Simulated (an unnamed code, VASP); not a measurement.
**Al9Ni (liquid Al9Ni at 1795 K): VASP beside the unnamed code**

Wanted: the spread between two codes on one cell, functional and k mesh. The cell is taken from a series of runs on this material, whose earlier steps may have relaxed, scaled, displaced or heated it; both programs get it as it stands.

Main program and level: unnamed code; plane waves, with VASP 6.6.1 beside it; PBE.

## (1) Starting point

The cell holds 200 atoms: 180 Al and 20 Ni. Its edges and angles: a = 15.576 Å, b = 15.576 Å, c = 15.576 Å, α = 90.0°, β = 90.0°, γ = 90.0°. As first built, before any earlier steps moved the atoms or strained the cell (in the runner's words): 200 atoms (180 Al, 20 Ni) placed at random at 2.65 g/cm^3, melted at 2295 K for 20 ps at fixed volume with the EAM Ni-Al-H potential (Angelo, Moody and Baskes, Modell. Simul. Mater. Sci. Eng. 3, 289 (1995)). Snapshot at the end of a hold of 20 ps at 1795 K and fixed volume.

## (2) the unnamed code: single point, PBE

The unnamed code runs on its default PAW (the set named soft_2) files.

A single point takes one fixed geometry, so differences don't come from the geometry; what else differs is listed under the comparison.

Input file input.yaml:

```yaml
crystal:
  lattice:
    - [15.5759, 0.0, 0.0]
    - [0.0, 15.5759, 0.0]
    - [0.0, 0.0, 15.5759]
  atoms:
    - { symbol: Al, position: [0.24012, 0.09064, 0.87896] }
    - { symbol: Al, position: [0.18814, 0.51654, 0.45847] }
    - { symbol: Al, position: [0.0785, 0.65694, 0.70922] }
    - { symbol: Al, position: [0.47779, 0.44322, 0.81552] }
    - { symbol: Al, position: [0.66603, 0.70498, 0.28888] }
    - { symbol: Al, position: [0.74811, 0.44603, 0.52943] }
    - { symbol: Al, position: [0.92704, 0.66371, 0.17025] }
    - { symbol: Al, position: [0.4294, 0.64381, 0.54983] }
    - { symbol: Al, position: [0.09814, 0.66185, 0.25879] }
    - { symbol: Al, position: [0.38487, 0.55295, 0.13422] }
    - { symbol: Al, position: [0.28088, 0.52857, 0.27929] }
    - { symbol: Al, position: [0.66081, 0.64389, 0.58063] }
    - { symbol: Al, position: [0.54824, 0.9252, 0.73496] }
    - { symbol: Al, position: [0.2299, 0.7465, 0.7447] }
    - { symbol: Al, position: [0.74032, 0.89393, 0.03896] }
    - { symbol: Al, position: [0.44586, 0.19894, 0.54484] }
    - { symbol: Al, position: [0.7426, 0.5937, 0.85904] }
    - { symbol: Al, position: [0.82956, 0.1983, 0.83979] }
    - { symbol: Al, position: [0.47561, 0.73213, 0.12727] }
    - { symbol: Al, position: [0.90553, 0.04617, 0.5986] }
    - { symbol: Al, position: [0.15713, 0.98349, 0.31899] }
    - { symbol: Al, position: [0.05962, 0.23831, 0.51791] }
    - { symbol: Al, position: [0.38065, 0.16181, 0.96137] }
    - { symbol: Al, position: [0.25502, 0.91362, 0.9368] }
    - { symbol: Al, position: [0.81726, 0.7384, 0.03597] }
    - { symbol: Al, position: [0.4757, 0.80762, 0.45508] }
    - { symbol: Al, position: [0.66542, 0.8533, 0.19849] }
    - { symbol: Al, position: [0.26898, 0.22005, 0.25019] }
    - { symbol: Al, position: [0.26522, 0.7378, 0.25873] }
    - { symbol: Al, position: [0.9679, 0.29455, 0.18117] }
[... 164 atom lines left out ...]
    - { symbol: Ni, position: [0.16549, 0.12121, 0.52896], spin: 0.6 }
    - { symbol: Ni, position: [0.45821, 0.41055, 0.0289], spin: 0.6 }
    - { symbol: Ni, position: [0.77868, 0.46149, 0.7901], spin: 0.6 }
    - { symbol: Ni, position: [0.4383, 0.98622, 0.21795], spin: 0.6 }
    - { symbol: Ni, position: [0.72047, 0.41337, 0.39427], spin: 0.6 }
    - { symbol: Ni, position: [0.31248, 0.07675, 0.23346], spin: 0.6 }
magnetization:
  spin_polarized: true
kpoints:
  mp_grid: { grid: [1, 1, 1] }
hamiltonian:
  xc: pbe
scf:
  occupations: { method: cold, width: 0.15 }
  lower_state_search: "off"
output:
  forces: true
```

Run with:

```sh
$ dft run input.yaml --threads 8 --pin off --max-ram 15872MiB --backend cpu --events-out ev --progress --plain --runs-dir out
```

Numbers of over 12 decimals in the logs are rounded to 6 here.

Log:

```text
Engine: dft, x86_64-unknown-linux-gnu
Pseudopotentials: kind: paw
Pseudopotential: Al, paw, valence charge 3, recommended cutoff 420 eV (normal), Al.paw
Pseudopotential: Ni, paw, valence charge 18, recommended cutoff 420 eV (normal), Ni.paw
Functional definition: PBE
  parameter kappa = 0.804
  parameter beta = 0.066725
  exchange = pbe_x(kappa = kappa, mu = beta*pi^2/3)
  correlation = pbe_c(beta = beta)
Crystal: 200 atoms, lattice volume = 3778.848 Å³
Basis set: ecut = 420 eV, 73885 PW (Γ), exchange–correlation on 216×216×216 points (8 copies of the dense FFT grid, shifted against one another)
Bands: 656, of which v1, the nominal top of the filled ones, is band 450 counted from 1 (449 counted from 0)
Symmetry: 1 space group operations
Space group: P1 (ITA 1), of the structure as read, at distance tolerance 1.6e-4 Å
Magnetic group: BNS 1.1 (UNI 1), of the structure as read, at distance tolerance 1.6e-4 Å
k-points: 1
Non-local potential: Al, projectors of the file, l = 0: 2, l = 1: 2, l = 2: 1
Non-local potential: Ni, projectors of the file, l = 0: 3, l = 1: 2, l = 2: 3, l = 3: 1
PAW form: soft (Blöchl's): semilocal exchange-correlation on the pseudo side does not see the compensation charge
PAW one-centre angular grid: Al, 110 points (default); XC on 64 Gauss nodes
PAW one-centre angular grid: Ni, 590 points (default); XC on 64 Gauss nodes
Initial density: superposition of atomic densities (chi_scale 0.1, normalization cell)
Starting moments: Σ|m| = 12 μB on 20 of 200 sites
Initial wavefunctions: pseudopotential atomic-orbital guess
Functional: x = pbe(κ = 0.804, μ = 0.219515), c = pbe(β = 0.066725)
SCF iter   1: F=—  HF=-213539.949884 eV  |F-HF|=—  |Δ(HF+E_count)|=         —  Δρ=5.96e-2 (↑2.76e-2 ↓5.96e-2)  dr2=4.69e2  dr2_m=1.01e1  M=1.353 μB ∫|m|=2.110 μB  β_m=0.30  ethr=3.10e-3  ⟨swp⟩=8.0  Hψ=6236  notcnv=0
preconditioner: auto → Kerker (q_TF=auto, 2.148 Å⁻¹)  [metal: Δε(μ)=0.018 eV  Ē_g=6.363 eV  σ=0.150 eV  W_gap=0.08  n_scr=618 (ndim 8)  ℏωp=16.4 eV  f_vac=0.000  D(μ)=91.49/eV (n_scr^D=586)]
spin=Collinear: Kerker preconditioning applied to the charge; magnetization (m = ρ↑ − ρ↓) channel mixes plain (no charge-response kernel on spin).
SCF iter   2: F=—  HF=-213512.491241 eV  |F-HF|=—  |Δ(HF+E_count)|=    2.75e1  S|Δr|=    0.00e0  Δρ=4.48e-2 (↑4.48e-2 ↓3.43e-2)  dr2=1.81e2  dr2_m=1.78e0  M=3.353 μB ∫|m|=5.969 μB  β_m=0.30  ethr=3.10e-3  ⟨swp⟩=3.0  Hψ=2577  notcnv=0  defer=312
SCF iter   3: F=—  HF=-213503.576454 eV  |F-HF|=—  |Δ(HF+E_count)|=    8.91e0  S|Δr|=    0.00e0  Δρ=3.27e-2 (↑1.61e-2 ↓3.27e-2)  dr2=1.60e2  dr2_m=3.47e0  M=1.065 μB ∫|m|=2.281 μB  β_m=0.30  ethr=3.10e-3  ⟨swp⟩=2.5  Hψ=2517  notcnv=0  defer=309
SCF iter   4: F=—  HF=-213488.334075 eV  |F-HF|=—  |Δ(HF+E_count)|=    1.52e1  S|Δr|=    0.00e0  Δρ=2.28e-2 (↑2.18e-2 ↓2.28e-2)  dr2=6.81e1  dr2_m=1.15e0  M=1.918 μB ∫|m|=3.573 μB  β_m=0.30  ethr=3.10e-3  ⟨swp⟩=4.5  Hψ=2813  notcnv=0  defer=308
SCF iter   5: F=—  HF=-213487.223911 eV  |F-HF|=—  |Δ(HF+E_count)|=    1.11e0  S|Δr|=    0.00e0  Δρ=2.18e-2 (↑2.18e-2 ↓1.70e-2)  dr2=5.89e1  dr2_m=6.23e-1  M=1.649 μB ∫|m|=3.315 μB  β_m=0.30  ethr=3.10e-3  ⟨swp⟩=4.0  Hψ=2329  notcnv=0  defer=309
SCF iter   6: F=—  HF=-213485.202223 eV  |F-HF|=—  |Δ(HF+E_count)|=    2.02e0  S|Δr|=    0.00e0  Δρ=1.10e-2 (↑1.10e-2 ↓6.42e-3)  dr2=1.16e1  dr2_m=5.46e-1  M=1.156 μB ∫|m|=2.595 μB  β_m=0.30  ethr=3.10e-3  ⟨swp⟩=2.5  Hψ=1325  notcnv=0  defer=308
SCF iter   7: F=—  HF=-213484.773011 eV  |F-HF|=—  |Δ(HF+E_count)|=   4.29e-1  S|Δr|=    0.00e0  Δρ=4.82e-3 (↑4.82e-3 ↓4.77e-3)  dr2=2.09e0  dr2_m=4.46e-1  M=0.885 μB ∫|m|=2.040 μB  β_m=0.30  ethr=1.29e-3  ⟨swp⟩=2.0  Hψ=1072  notcnv=0  defer=308
SCF iter   8: F=—  HF=-213484.717801 eV  |F-HF|=—  |Δ(HF+E_count)|=   5.52e-2  S|Δr|=    0.00e0  Δρ=5.30e-3 (↑2.77e-3 ↓5.30e-3)  dr2=1.32e0  dr2_m=3.07e-1  M=0.711 μB ∫|m|=1.713 μB  β_m=0.30  ethr=2.32e-4  ⟨swp⟩=2.5  Hψ=1466  notcnv=0  defer=305
SCF iter   9: F=—  HF=-213484.681159 eV  |F-HF|=—  |Δ(HF+E_count)|=   3.66e-2  S|Δr|=    0.00e0  Δρ=4.42e-3 (↑4.42e-3 ↓1.94e-3)  dr2=9.61e-1  dr2_m=1.83e-1  M=0.653 μB ∫|m|=1.550 μB  β_m=0.30  ethr=1.46e-4  ⟨swp⟩=2.0  Hψ=1454  notcnv=0  defer=305
SCF iter  10: F=—  HF=-213484.650011 eV  |F-HF|=—  |Δ(HF+E_count)|=   3.11e-2  S|Δr|=    0.00e0  Δρ=2.68e-3 (↑1.52e-3 ↓2.68e-3)  dr2=1.30e-1  dr2_m=1.35e-1  M=0.517 μB ∫|m|=1.294 μB  β_m=0.30  ethr=1.07e-4  ⟨swp⟩=1.5  Hψ=1341  notcnv=0  defer=305
SCF iter  11: F=—  HF=-213484.658264 eV  |F-HF|=—  |Δ(HF+E_count)|=   8.25e-3  S|Δr|=    0.00e0  Δρ=2.23e-3 (↑1.28e-3 ↓2.23e-3)  dr2=9.34e-2  dr2_m=9.35e-2  M=0.437 μB ∫|m|=1.100 μB  β_m=0.30  ethr=1.45e-5  ⟨swp⟩=2.0  Hψ=1454  notcnv=0  defer=305
Mixer restart at iter 11: flushing history
[...]
atom  36  Al     0.63925483    -0.92676712    -0.62832199
  atom  37  Al    -0.54213649    -0.00092455    -0.61145955
  atom  38  Al    -1.15597926     0.04563164    -0.04578210
  atom  39  Al     0.24316031     1.43220215    -2.56827467
  atom  40  Al     1.50672650    -0.35372733     0.34786557
  atom  41  Al     0.40004100     0.68539464    -0.34737115
  atom  42  Al     0.66169118     0.36468798    -0.93107081
  atom  43  Al     0.71284416    -0.98917513    -0.89375739
  atom  44  Al    -0.07922849    -1.17935109    -0.33300097
  atom  45  Al     0.11226702    -0.85531246    -0.10752943
  atom  46  Al     0.62217305    -0.39487394    -1.51357046
  atom  47  Al     0.50370131    -0.38134955    -0.18054783
  atom  48  Al     0.56392994    -0.18133721     0.23326105
  atom  49  Al     0.64480336    -0.08193255     0.14980409
  atom  50  Al    -1.04757051     1.06559531    -2.59226700
  atom  51  Al     2.76172080    -1.93558981     0.73061789
  atom  52  Al    -0.12073242    -0.39561003    -0.82999965
  atom  53  Al    -0.72921039     0.19772556     0.74123825
  atom  54  Al    -0.29782611    -0.16081136    -0.14337890
  atom  55  Al    -0.35069789    -0.59604214     0.56135105
  atom  56  Al    -0.33775571    -0.06587058    -1.46255825
  atom  57  Al    -0.64079706     0.66606290     1.81980292
  atom  58  Al     0.78393936     0.19514948    -0.10361557
  atom  59  Al    -0.72278267    -0.76307824     0.41222363
[...]
atom 193  Ni    -0.80044745     1.56259995    -1.58682949
  atom 194  Ni    -0.31258177    -0.11735716     0.77969085
  atom 195  Ni     0.07896571     0.22891225    -0.01779704
  atom 196  Ni     0.02252321     0.81135327     0.53810310
  atom 197  Ni    -0.27181956    -0.77715910     0.69573341
  atom 198  Ni     0.58390689    -0.57422282     0.50408057
  atom 199  Ni    -0.37767675    -0.09735532    -1.69593737
  atom 200  Ni    -0.71027209    -0.32528259    -0.12065205
  max |Σ_I F_I| component: 2.31e-5 eV/Å
```

Run time: 3.5 min. Hardware: 8 threads of Intel Xeon at 2.70GHz, shared host; peak memory 10 GiB.

The column dr2 measures how far the density is from self-consistency, as an energy; F and HF (Harris–Foulkes) agree once it is small.

## (3) VASP: single point, PBE

The same cell, functional, mesh and smearing now go to VASP, with its own data sets.

Lines of VASP's logs that name or quote its potential files are left out.

Input file INCAR:

```
SYSTEM = Al9Ni
PREC = Accurate
ENCUT = 520
EDIFF = 1E-06
NELM = 200
ISMEAR = 1
SIGMA = 0.15
LREAL = Auto
ALGO = Normal
GGA = PE
NBANDS = 510
ISPIN = 2
MAGMOM = 0 0 0 -0 0 0 0 0 -0 -0 -0 0 0 0 0 0 0 0 0 0 0 0 0 0 0 0 0 -0 0 -0 0 -0 0 0 0 0 0 0 -0 0 0 0 -0 0 0 -0 0 0 0 -0 0 0 0 0 0 0 -0 0 0 0 -0 0 0 0 -0 0 0 -0 0 0 0 -0 0 0 -0 -0 0 0 0 0 0 0 -0 -0 0 0 0 0 0 0 0 0 -0 -0 -0 0 0 -0 -0 0 0 0 -0 0 0 -0 0 0 0 0 0 0 0 -0 -0 0 -0 0 0 0 0 -0 0 0 0 0 0 -0 0 0 0 0 0 0 0 0 0 -0 -0 0 0 0 0 -0 -0 0 0 -0 0 0 0 0 -0 0 -0 0 0 0 0 0 0 -0 0 0 -0 0 0 -0 -0 0 0 -0 0 0 0 0 0 -0 0 0 -0 -0 -0 -0 -0 0 -0 -0 -0 -0 -0 -0 -0 -0 -0 -0 0 -0 -0 -0
LASPH = .TRUE.
LMAXMIX = 4
LORBIT = 11
LWAVE = .FALSE.
LCHARG = .FALSE.
ISIF = 2
GGA_COMPAT = .FALSE.
```

Input file POSCAR:

```
Al9Ni
1.0
   15.5759000000      0.0000000000      0.0000000000
    0.0000000000     15.5759000000      0.0000000000
    0.0000000000      0.0000000000     15.5759000000
Al Ni
180 20
Direct
    0.2401200000      0.0906400000      0.8789600000
    0.1881400000      0.5165400000      0.4584700000
    0.0785000000      0.6569400000      0.7092200000
    0.4777900000      0.4432200000      0.8155200000
    0.6660300000      0.7049800000      0.2888800000
    0.7481100000      0.4460300000      0.5294300000
    0.9270400000      0.6637100000      0.1702500000
    0.4294000000      0.6438100000      0.5498300000
    0.0981400000      0.6618500000      0.2587900000
    0.3848700000      0.5529500000      0.1342200000
    0.2808800000      0.5285700000      0.2792900000
    0.6608100000      0.6438900000      0.5806300000
    0.5482400000      0.9252000000      0.7349600000
    0.2299000000      0.7465000000      0.7447000000
    0.7403200000      0.8939300000      0.0389600000
    0.4458600000      0.1989400000      0.5448400000
    0.7426000000      0.5937000000      0.8590400000
    0.8295600000      0.1983000000      0.8397900000
    0.4756100000      0.7321300000      0.1272700000
    0.9055300000      0.0461700000      0.5986000000
    0.1571300000      0.9834900000      0.3189900000
    0.0596200000      0.2383100000      0.5179100000
    0.3806500000      0.1618100000      0.9613700000
    0.2550200000      0.9136200000      0.9368000000
    0.8172600000      0.7384000000      0.0359700000
    0.4757000000      0.8076200000      0.4550800000
    0.6654200000      0.8533000000      0.1984900000
    0.2689800000      0.2200500000      0.2501900000
    0.2652200000      0.7378000000      0.2587300000
    0.9679000000      0.2945500000      0.1811700000
[... 164 atom lines left out ...]
    0.1654900000      0.1212100000      0.5289600000
    0.4582100000      0.4105500000      0.0289000000
    0.7786800000      0.4614900000      0.7901000000
    0.4383000000      0.9862200000      0.2179500000
    0.7204700000      0.4133700000      0.3942700000
    0.3124800000      0.0767500000      0.2334600000
```

Input file KPOINTS:

```
Automatic mesh
0
Gamma
1 1 1
0 0 0
```

Potentials, in the order of the species: Al and Ni (PBE family, release 64).

Run with:

```sh
$ export OMP_NUM_THREADS=3
$ mpirun -np 1 vasp_gam
```

Log:

```text
[banner, memory and clock lines left out]
running    1 mpi-ranks, on    1 nodes
[...]
Offloading initialized ...    1 GPUs detected
[...]
LDA part: xc-table for (Slater+PW92), standard interpolation
 POSCAR, INCAR and KPOINTS ok, starting setup
[...]
entering main loop
       N       E                     dE             d eps       ncg     rms          rms(c)
DAV:   1     0.426866785176E+04    0.42687E+04   -0.29492E+05  2040   0.131E+03
DAV:   2    -0.721134328475E+02   -0.43408E+04   -0.39863E+04  2196   0.277E+02
DAV:   3    -0.712298903942E+03   -0.64019E+03   -0.55454E+03  2504   0.109E+02
DAV:   4    -0.764974161474E+03   -0.52675E+02   -0.50333E+02  2648   0.317E+01
[...]
DAV:  37    -0.723856990226E+03    0.24763E-05   -0.18843E-06  1592   0.489E-03    0.651E-02
DAV:  38    -0.723856989036E+03    0.11902E-05   -0.23547E-06  1424   0.596E-03    0.397E-02
DAV:  39    -0.723856988294E+03    0.74155E-06   -0.20449E-06  1280   0.593E-03
   1 F= -.72385699E+03 E0= -.72384802E+03  d E =-.268972E-01  mag=    -0.0000
```

Parts of OUTCAR (step 3):

```text
 magnetization (x)
# of ion       s       p       d       tot
------------------------------------------
    1        0.000   0.000   0.000   0.000
    2       -0.000  -0.000   0.000  -0.000
    3       -0.000  -0.000   0.000  -0.000
    4       -0.000  -0.000   0.000  -0.000
    5       -0.000  -0.000   0.000  -0.000
    6        0.000   0.000   0.000   0.000
    7        0.000   0.000   0.000   0.000
    8       -0.000  -0.000   0.000  -0.000
    9        0.000   0.000   0.000   0.000
   10       -0.000  -0.000   0.000  -0.000
   11       -0.000  -0.000   0.000  -0.000
   12       -0.000   0.000   0.000   0.000
   13        0.000   0.000   0.000   0.000
[...]
--------------------------------------------------
tot         -0.000   0.000   0.000   0.000

[... 2 further parts left out ...]
[key lines of the parts left out:]
E-fermi :   6.2865
```

This run allows spin, but its moments start at zero, where symmetry between the spins tends to hold them, although Ni can carry a moment. The gap is under twice the smearing width, so the edge states are partly filled and the run can't tell a small gap from a semimetal. Methfessel-Paxton smearing is not meant for a cell with a gap.

## (4) Differences

Known differences besides the potentials themselves: cold smearing in the unnamed code, first-order Methfessel-Paxton in VASP; the data sets hold 900 valence electrons in the unnamed code (on its default PAW (the set named soft_2) files) and 740 in VASP; the cutoff is 420 eV in the unnamed code and 520 eV in VASP (PREC = Accurate, projectors in real space). Total energies have different zeros and are not compared.

Forces on 10 of the 200 atoms, those with the largest forces and the largest differences (eV/Å; atoms numbered as in POSCAR):

```csv
atom,"unnamed code x, y, z","VASP x, y, z"
Al4,"-0.909, -1.878, -2.513","-0.917, -1.895, -2.510"
Al35,"1.880, 0.731, -0.595","1.907, 0.720, -0.582"
Al51,"2.762, -1.936, 0.731","2.772, -1.942, 0.735"
Al92,"-1.198, 2.954, -2.575","-1.193, 2.952, -2.572"
Al124,"-1.853, 2.339, 1.493","-1.870, 2.333, 1.497"
Al127,"0.337, -1.940, -1.191","0.358, -1.959, -1.178"
Al138,"3.365, -1.181, 0.692","3.360, -1.183, 0.702"
Al174,"3.199, -1.658, -1.518","3.201, -1.651, -1.511"
Al177,"1.538, -2.538, 1.277","1.548, -2.543, 1.286"
Ni193,"-0.800, 1.563, -1.587","-0.776, 1.538, -1.568"
```

The forces differ by 8.4 meV/Å r.m.s., which is 0.9 % of the r.m.s. force of 0.928 eV/Å (both taken over all components). VASP's last cycles still show a density residual of 4e-03, so its state may not be settled.

## (5) Outcome

```json
{
 "r.m.s. force difference (single point, PBE)": "0.90 % of the r.m.s. force"
}
```

**Reading.** The r.m.s. force difference is 0.90 % of the r.m.s. force (single point, PBE), within the 3 % picked in this series as the mark of a large difference. The data sets hold unlike numbers of valence electrons (900 in the unnamed code and 740 in VASP), so part of the differences may come from the potentials. The single point, PBE pair compares unlike magnetic states, so its differences don't measure the programs. Such differences can come from data sets, numerical settings and the points named under the comparisons, not from the functional's error against experiment.

[Lines on the potential files, build, host, timing and source positions are cut from VASP's logs without a mark.]

[Logs are printed without paths, hosts, clocks, repeated set-up lines and the standing remarks that a program may print on its own settings, such as how far it seeks lower states.]

[Hosts, paths, dates, database ids (printed as entryN), source tags and the programs' standing remarks are cut or masked in the printed files.]

[VASP runs that did not converge can be left out without a line of their own.]
